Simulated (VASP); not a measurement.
PmTe:

```
CELL_PARAMETERS angstrom
3.76291 0.00000 0.00000
0.00000 3.76291 0.00000
0.00000 0.00000 3.76291
ATOMIC_POSITIONS crystal
Pm 0.00000 0.00000 0.00000
Te 0.50000 0.50000 0.50000
```

The cell comes from a database or a generator and needn't be the stable form of this composition.

Base run:

* Program: VASP 6.6.1
* Functional: PBEsol
* Potentials or basis: VASP PAW PBE potentials, release 64 (Pm, Te)
* Cutoff: 520 eV
* k mesh: 5 × 5 × 5
* Occupations: gaussian, width 0.05 eV
* Spin: collinear spin, zero start
* Starting moments: [0.0, 0.0] μB

Its results: band gap on the k mesh none (metal or under the smearing width); pressure 0.2 GPa; net moment -0.06 μB per cell; site moments Pm -0.19; Te -0.00 μB.

**Question.** The run is repeated on the same cell with these changes: spin from collinear spin, zero start to collinear spin, random start; moments at the start from [0.0, 0.0] to [1.86, 0.0]. What comes out?

**Answer.** Band gap on the k mesh none (metal or under the smearing width); pressure 3.6 GPa; net moment 4.97 μB per cell; site moments Pm +4.54; Te -0.09 μB.

Caveats: the magnetic or orbital state may not be the lowest; the PAW data sets were made with another functional, which shifts forces and pressure a little; spin-orbit coupling is left out, which moves the levels of the heavy elements; without U or exact exchange the f levels are misplaced, which can close gaps and shift moments and volumes.

Cost: of two timed runs behind this (PBEsol single point; inputs of 2 atoms), the shorter took 49 s of wall time and the longer 2.8 min, on one MPI rank of Intel Xeon Platinum 8259CL (Skylake/Cascade Lake). Launch command: `mpirun -np 1 vasp_std > vasp.out`. The hosts were shared, so the times are rough.
